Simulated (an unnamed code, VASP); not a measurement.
# WS2: VASP beside the unnamed code, part 3 of 3

Wanted: the spread between two codes on one cell, functional and k mesh. The cell is taken from a series of runs on this material, whose earlier steps may have relaxed, scaled, displaced or heated it; both programs get it as it stands.

VASP 6.6.1 and the unnamed code.

So far: Set-up; the unnamed code: zone-centre phonons, PBEsol, pair 1; VASP: zone-centre phonons, PBEsol, pair 1; Side by side.

## (5) VASP: zone-centre phonons, PBEsol, pair 2

Level of this step: PBEsol, no spin polarisation; plane waves and PAW (W, S) (VASP).

Second derivatives magnify differences that forces hide, and they need a tight electronic threshold.

Input file INCAR:

```
SYSTEM = WS2
PREC = Accurate
ENCUT = 600
EDIFF = 1E-08
NELM = 120
ISMEAR = 0
SIGMA = 0.01
LREAL = .FALSE.
ALGO = Normal
GGA = PS
NBANDS = 15
LASPH = .TRUE.
LORBIT = 11
LWAVE = .FALSE.
LCHARG = .FALSE.
ISIF = 2
IBRION = 8
GGA_COMPAT = .FALSE.
EFERMI = MIDGAP
NELMDL = -8
KPAR = 2
```

Input file POSCAR:

```
WS2
1.0
    3.1143882381      0.0000000000      0.0000000000
   -1.5571941191      2.6971393314      0.0000000000
    0.0000000000      0.0000000000     30.0000000000
W S
1 2
Direct
    0.3333333333      0.6666666667      0.3333333333
    0.6666666666      0.3333333334      0.3859508150
    0.6666666666      0.3333333334      0.2807158516
```

Input file KPOINTS:

```
Automatic mesh
0
Gamma
12 12 1
0 0 0
```

The projector-augmented-wave data sets are W and S (PBE family, release 64).

On the command line:

```
$ mpirun -np 2 vasp_std
```

Numbers of over 12 decimals in the logs are rounded to 6 here.

The program printed:

```text
[banner, memory and clock lines left out]
running    2 mpi-ranks, on    1 nodes
[...]
[... a notice as in an earlier step ...]

 LDA part: xc-table for (Slater+PW92), standard interpolation
 POSCAR, INCAR and KPOINTS ok, starting setup
[...]
entering main loop
       N       E                     dE             d eps       ncg     rms          rms(c)
DAV:   1     0.145817990097E+03    0.14582E+03   -0.61907E+03   570   0.951E+02
DAV:   2    -0.794525117960E+01   -0.15376E+03   -0.14127E+03  1010   0.169E+02
DAV:   3    -0.262236279431E+02   -0.18278E+02   -0.18131E+02   808   0.738E+01
DAV:   4    -0.266064920049E+02   -0.38286E+00   -0.38049E+00   732   0.132E+01
[...]
DAV:  28    -0.253017882902E+02   -0.42859E-07    0.59575E-10   621   0.639E-05    0.288E-05
DAV:  29    -0.253017883156E+02   -0.25428E-07    0.60802E-10   502   0.428E-05    0.327E-05
DAV:  30    -0.253017883200E+02   -0.43206E-08    0.75316E-10   607   0.192E-05
   1 F= -.25301788E+02 E0= -.25301788E+02  d E =0.000000E+00
[...]
RMM:  10    -0.915163219586E-01    0.50396E-07    0.48370E-08  4265   0.105E-04    0.543E-06
RMM:  11    -0.915163443495E-01   -0.22391E-07   -0.93452E-09  4406   0.871E-05    0.310E-06
RMM:  12    -0.915163467994E-01   -0.24498E-08    0.80000E-08  4208   0.837E-05    0.931E-07
 first order change of Fermi-energy   0.79441E-04
 force on displaced ion       2 direction 1 : -11.003   0.000   0.000
 Linear response progress:
  Degree of freedom:   4/  4
       N       E                     dE             d eps       ncg     rms          rms(c)
RMM:   1    -0.163982587459E+00   -0.16398E+00    0.17125E-02  1325   0.217E+00
RMM:   2    -0.160265313844E+00    0.37173E-02   -0.33486E-03   935   0.438E-01    0.375E-01
RMM:   3    -0.160172067141E+00    0.93247E-04   -0.44920E-04   970   0.131E-01    0.272E-01
RMM:   4    -0.160342290178E+00   -0.17022E-03   -0.30271E-04   963   0.840E-02    0.490E-02
[...]
RMM:  23    -0.160325278538E+00   -0.89954E-09   -0.12872E-07   893   0.584E-05    0.141E-07
RMM:  24    -0.160325278652E+00   -0.11435E-09   -0.14400E-07   795   0.581E-05    0.118E-07
RMM:  25    -0.160325278767E+00   -0.11497E-09   -0.12402E-07   766   0.581E-05    0.349E-08
 first order change of Fermi-energy  -0.32861E+00
 force on displaced ion       2 direction 3 :  -0.000  -0.000 -19.169
 Linear response finished
```

Hardware: 2 MPI ranks of AMD EPYC 7R43 (Zen 3), shared host.

OUTCAR, selected parts (step 5):

```text
  Total        0.8848056      0.8848056     -0.0570376     -0.0000000      0.0000000     -0.0000000
  in kB        5.6254993      5.6254993     -0.3626390     -0.0000000      0.0000000     -0.0000000
  external PRESSURE =       3.6294532 kB  Pullay stress =       0.0000000 kB

 POSITION                                       TOTAL-FORCE (eV/Angst)
 -----------------------------------------------------------------------------------
     -0.00000      1.79809     10.00000         0.000000     -0.000000      0.000000
      1.55719      0.89905     11.57852        -0.000000      0.000000     -0.015498
      1.55719      0.89905      8.42148         0.000000      0.000000      0.015498
 -----------------------------------------------------------------------------------
    total drift:                                0.000000     -0.000000      0.000000

[... 2 further parts left out ...]
```

## (6) the unnamed code: zone-centre phonons, PBEsol, pair 2

The same cell, functional and mesh now go to the unnamed code, which takes its cutoff from its data sets.

The cell is taken from a series of runs on this material, whose earlier steps may have relaxed, scaled, displaced or heated it; both programs get it as it stands.

Input file input.yaml:

```yaml
crystal:
  lattice:
    - [3.1143882381, 0.0, 0.0]
    - [-1.5571941191, 2.6971393314, 0.0]
    - [0.0, 0.0, 30.0]
  atoms:
    - { symbol: W, position: [0.3333333333, 0.6666666667, 0.3333333333] }
    - { symbol: S, position: [0.6666666667, 0.3333333333, 0.385950815] }
    - { symbol: S, position: [0.6666666667, 0.3333333333, 0.2807158516] }
  periodic: [true, true, false]
kpoints:
  mp_grid: { grid: [12, 12, 1] }
hamiltonian:
  xc: pbesol
  pseudopotentials: { kind: paw, paw: { folder: soft_1 }, xc_functional: pbe }
scf:
  occupations: { method: fixed }
output:
  eigenvalues: true
phonons:
  method: dfpt
```

On the command line:

```
$ dft run input.yaml --threads 4 --pin off --max-ram 16384MiB --backend cpu --events-out ev --progress --plain --runs-dir out
```

The program printed:

```text
[...]
Crystal: 3 atoms, lattice volume = 251.998 Å³
Basis set: ecut = 420 eV, 4901 PW (Γ), exchange–correlation on 48×48×432 points (8 copies of the dense FFT grid, shifted against one another)
Bands: 17, of which v1, the nominal top of the filled ones, is band 13 counted from 1 (12 counted from 0)
Symmetry: 12 space group operations
k-points: 43 of 144 (irreducible under 2 space group operations, time reversal used)
[...]
k-point 2: bands = [... 9 lower, -8.0180, -7.8317, -7.1124, -6.2110, -3.3407, -2.8431, -2.7466, -1.8881]
  k-point 42: bands = [... 9 lower, -9.3951, -9.1094, -7.6799, -6.3041, -3.1985, -2.2931, -2.0639, -0.3433]
[...]
ASR residual: 1.315e-4 → 0.000e0 eV/Å²; symmetrization residual: 1.322e-5 eV/Å²
  ASR residual per site (eV/Å²): 1.32e-4 6.40e-5 6.40e-5
  Γ frequencies (cm⁻¹): 0.00 0.00 0.00 297.47 297.47 359.06 359.06 417.84 442.44
[...]
[key lines of the parts left out:]
SCF converged after 11 iterations
Free energy (F): -12030.059823 eV
Fermi energy:    -5.694825 eV
```

It took 31 s on 4 threads of Arm Neoverse V2, shared host; peak memory 1 GiB.

## (7) Side by side

What differs besides the data sets and the points named for the pairs above, as far as they apply: the data sets hold 26 valence electrons in the unnamed code (on its PAW soft_1 files) and 18 in VASP. Total energies have different zeros and are not compared.

Compared:

```
                  quantity  unnamed  VASP  difference
optical mode 1 to 2 (cm⁻¹)   297.5  299.7     -0.74 %
optical mode 3 to 4 (cm⁻¹)   359.1  361.4     -0.64 %
     optical mode 5 (cm⁻¹)   417.8  422.4     -1.08 %
     optical mode 6 (cm⁻¹)   442.4  444.8     -0.53 %
```

Modes are paired by rising frequency, not by their patterns, so a pair may set unlike modes beside each other; they are those without the splitting of longitudinal modes. Where the cell holds vacuum, a pressure given here is an average over it and none of the material.

## (8) VASP: zone-centre phonons, PBEsol, pair 3

Second derivatives magnify differences that forces hide, and they need a tight electronic threshold.

INCAR is that of step 5.

Input file POSCAR:

```
WS2
1.0
    3.0829297710      0.0000000000      0.0000000000
   -1.5414648855      2.7243831631      0.0000000000
    0.0000000000      0.0000000000     30.0000000000
W S
1 2
Direct
    0.3341460918      0.6682921836      0.3333333333
    0.6662602874      0.3325205749      0.3859487479
    0.6662602874      0.3325205749      0.2807179186
```

KPOINTS is that of step 5.

On the command line:

```
$ mpirun -np 2 vasp_std
```

The program printed:

```text
[... set-up lines as in an earlier step ...]
 entering main loop
       N       E                     dE             d eps       ncg     rms          rms(c)
DAV:   1     0.148293464082E+03    0.14829E+03   -0.61946E+03  1290   0.952E+02
DAV:   2    -0.761407204005E+01   -0.15591E+03   -0.14462E+03  2272   0.169E+02
DAV:   3    -0.262142125599E+02   -0.18600E+02   -0.18444E+02  1829   0.745E+01
DAV:   4    -0.265986016734E+02   -0.38439E+00   -0.38242E+00  1712   0.133E+01
[...]
DAV:  28    -0.252944864603E+02   -0.50186E-07    0.59650E-10  1331   0.443E-05    0.174E-05
DAV:  29    -0.252944864852E+02   -0.24905E-07    0.63447E-10  1184   0.327E-05    0.171E-05
DAV:  30    -0.252944864888E+02   -0.36675E-08    0.75937E-10  1422   0.143E-05
   1 F= -.25294486E+02 E0= -.25294486E+02  d E =0.000000E+00
 Linear response reoptimize wavefunctions to high precision
DAV:   1    -0.252944864907E+02   -0.18345E-08    0.76594E-10  1121   0.785E-06
DAV:   2    -0.252944864907E+02   -0.30013E-10    0.77720E-10  1359   0.345E-06
 Linear response DOF=           6
 Linear response progress:
[...]
RMM:  10    -0.919446249045E-01    0.49376E-06    0.30419E-08  2394   0.905E-05    0.758E-05
RMM:  11    -0.919445794665E-01    0.45438E-07   -0.88559E-08  2428   0.691E-05    0.142E-05
RMM:  12    -0.919445807899E-01   -0.13234E-08    0.47787E-08  2552   0.510E-05    0.619E-06
 first order change of Fermi-energy   0.36980E+00
 force on displaced ion       2 direction 2 :  -0.000 -10.868   0.336
 Linear response progress:
  Degree of freedom:   6/  6
       N       E                     dE             d eps       ncg     rms          rms(c)
RMM:   1    -0.163970028624E+00   -0.16397E+00    0.17381E-02  3051   0.218E+00
RMM:   2    -0.160279925372E+00    0.36901E-02   -0.33187E-03  2115   0.437E-01    0.375E-01
RMM:   3    -0.160186996163E+00    0.92929E-04   -0.44857E-04  2200   0.131E-01    0.272E-01
RMM:   4    -0.160357719877E+00   -0.17072E-03   -0.30678E-04  2189   0.841E-02    0.491E-02
[...]
RMM:  15    -0.160340043272E+00   -0.14652E-06   -0.15765E-07  2592   0.113E-04    0.168E-05
RMM:  16    -0.160340085601E+00   -0.42328E-07    0.15236E-10  2594   0.854E-05    0.505E-06
RMM:  17    -0.160340078580E+00    0.70209E-08   -0.98805E-08  2567   0.640E-05    0.690E-06
 first order change of Fermi-energy  -0.30969E+00
 force on displaced ion       2 direction 3 :  -0.000   0.337 -19.164
 Linear response finished
```

Hardware: 2 MPI ranks of AMD EPYC 7R43 (Zen 3), shared host.

Parts of OUTCAR (step 8):

```text
  Total        1.6287997      0.1930582     -0.0574159      0.0000000      0.0000000      0.0000000
  in kB       10.3567907      1.2275688     -0.3650814      0.0000000      0.0000000      0.0000000
  external PRESSURE =       3.7397594 kB  Pullay stress =       0.0000000 kB

 POSITION                                       TOTAL-FORCE (eV/Angst)
 -----------------------------------------------------------------------------------
      0.00000      1.82068     10.00000        -0.000000      0.002409      0.000000
      1.54146      0.90591     11.57846         0.000000     -0.001204     -0.015666
      1.54146      0.90591      8.42154         0.000000     -0.001204      0.015666
 -----------------------------------------------------------------------------------
    total drift:                                0.000000      0.000347      0.000003

[... 1 part as in an earlier step ...]

[... 1 further part left out ...]
```

## (9) the unnamed code: zone-centre phonons, PBEsol, pair 3

The same cell, functional and mesh now go to the unnamed code, which takes its cutoff from its data sets.

The cell is taken from a series of runs on this material, whose earlier steps may have relaxed, scaled, displaced or heated it; both programs get it as it stands.

input.yaml, the sections that differ from step 6:

```yaml
crystal:
  lattice:
    - [3.082929771, 0.0, 0.0]
    - [-1.5414648855, 2.7243831631, 0.0]
    - [0.0, 0.0, 30.0]
  atoms:
    - { symbol: W, position: [0.3341460918, 0.6682921836, 0.3333333333] }
    - { symbol: S, position: [0.6662602874, 0.3325205749, 0.385948748] }
    - { symbol: S, position: [0.6662602874, 0.3325205749, 0.2807179187] }
  periodic: [true, true, false]
# kpoints, hamiltonian, scf, output, phonons: as in step 6
```

On the command line:

```
$ dft run input.yaml --threads 4 --pin off --max-ram 16384MiB --backend cpu --events-out ev --progress --plain --runs-dir out
```

The program printed:

```text
[...]
Crystal: 3 atoms, lattice volume = 251.972 Å³
Basis set: ecut = 420 eV, 4885 PW (Γ), exchange–correlation on 48×48×432 points (8 copies of the dense FFT grid, shifted against one another)
Bands: 17, of which v1, the nominal top of the filled ones, is band 13 counted from 1 (12 counted from 0)
Symmetry: 4 space group operations
k-points: 43 of 144 (irreducible under 2 space group operations, time reversal used)
[...]
k-point 2: bands = [... 9 lower, -7.8952, -7.7147, -7.1535, -6.2465, -3.4123, -2.7438, -2.7217, -1.8442]
  k-point 42: bands = [... 9 lower, -9.4257, -9.0542, -7.6521, -6.3687, -3.1986, -2.3222, -1.8780, -0.3794]
[...]
ASR residual: 1.265e-4 → 0.000e0 eV/Å²; symmetrization residual: 6.741e-6 eV/Å²
  ASR residual per site (eV/Å²): 1.26e-4 8.13e-5 8.13e-5
  Γ frequencies (cm⁻¹): 0.00 0.00 0.00 295.65 299.06 356.46 361.33 417.98 442.46
[...]
[key lines of the parts left out:]
SCF converged after 11 iterations
Free energy (F): -12030.052529 eV
Fermi energy:    -5.692489 eV
```

It took 36 s on 4 threads of Arm Neoverse V2, shared host; peak memory 1 GiB.

## (10) Comparison

What differs besides the data sets and the points named for the pairs above, as far as they apply: the data sets hold 26 valence electrons in the unnamed code (on its PAW soft_1 files) and 18 in VASP. Total energies have different zeros and are not compared.

The two programs side by side:

```
             quantity  unnamed  VASP  difference
optical mode 1 (cm⁻¹)   295.6  297.8     -0.71 %
optical mode 2 (cm⁻¹)   299.1  301.2     -0.72 %
optical mode 3 (cm⁻¹)   356.5  358.8     -0.64 %
optical mode 4 (cm⁻¹)   361.3  363.7     -0.65 %
optical mode 5 (cm⁻¹)   418.0  422.6     -1.09 %
optical mode 6 (cm⁻¹)   442.5  444.9     -0.54 %
```

Modes are paired by rising frequency, not by their patterns, so a pair may set unlike modes beside each other; they are those without the splitting of longitudinal modes. Where the cell holds vacuum, a pressure given here is an average over it and none of the material.

## (11) Summary of results

```
r.m.s. difference of the optical zone-centre modes, each program's sorted by frequency (zone-centre phonons, PBEsol, pair 1) : 2.9 cm⁻¹
difference in optical mode 5 (zone-centre phonons, PBEsol, pair 1)                                                           : -1.1 %
r.m.s. difference of the optical zone-centre modes, each program's sorted by frequency (zone-centre phonons, PBEsol, pair 2) : 2.8 cm⁻¹
difference in optical mode 5 (zone-centre phonons, PBEsol, pair 2)                                                           : -1.1 %
r.m.s. difference of the optical zone-centre modes, each program's sorted by frequency (zone-centre phonons, PBEsol, pair 3) : 2.8 cm⁻¹
difference in optical mode 5 (zone-centre phonons, PBEsol, pair 3)                                                           : -1.1 %
```

In words: The r.m.s. difference of the optical zone-centre modes, each program's sorted by frequency is 2.9 cm⁻¹ (zone-centre phonons, PBEsol, pair 1). The data sets hold unlike numbers of valence electrons (26 in the unnamed code and 18 in VASP), so part of the differences may come from the potentials. Among the rows given in per cent, the largest difference of the zone-centre phonons, PBEsol, pair 1 pair is in optical mode 5, -1.1 %. Among the rows given in per cent, the largest difference of the zone-centre phonons, PBEsol, pair 2 pair is in optical mode 5, -1.1 %. Among the rows given in per cent, the largest difference of the zone-centre phonons, PBEsol, pair 3 pair is in optical mode 5, -1.1 %. How closely two codes agree says nothing of how well the functional describes the real material.

[Lines on the potential files, build, host, timing and source positions are cut from VASP's logs without a mark.]

[Logs are printed without paths, hosts, clocks, repeated set-up lines and the standing remarks that a program may print on its own settings, such as how far it seeks lower states.]

[Hosts, paths, dates, database ids (printed as entryN), source tags and the programs' standing remarks are cut or masked in the printed files.]

[VASP runs that did not converge can be left out without a line of their own.]
